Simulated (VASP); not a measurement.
Si at a quarter monolayer on a four-layer 2×2 slab of Cu (fcc) (100), all atoms relaxed with the fourfold symmetry of the start kept, so that Si could move only up or down and the ontop site need not be a minimum. All values below come from PBE GGA, VASP's PBE PAW potentials (set 64) (plane waves; VASP). Run with PREC = Normal, EDIFF = 1E-5, 400 eV cut-off, 5×5×1 Γ-centred mesh, first-order Methfessel-Paxton smearing of 0.10 eV, potentials Cu Si.

Question: Starting from the sites ontop, hollow, which ends lowest, and with what geometry?

Answer: The start at hollow.
| starting site | energy above the best site (eV) | Cu neighbours at the end | shortest bond to Cu (Å) | height above the top layer (Å) | change of the top face's work function (eV) |
|---|---|---|---|---|---|
| ontop | 1.33 | 1 | 2.12 | 1.78 | +0.17 |
| hollow | 0.00 | 4 | 2.31 | 1.35 | +0.35 |

Runs of the series that failed, ran out of time, didn't relax or are held back are left out.
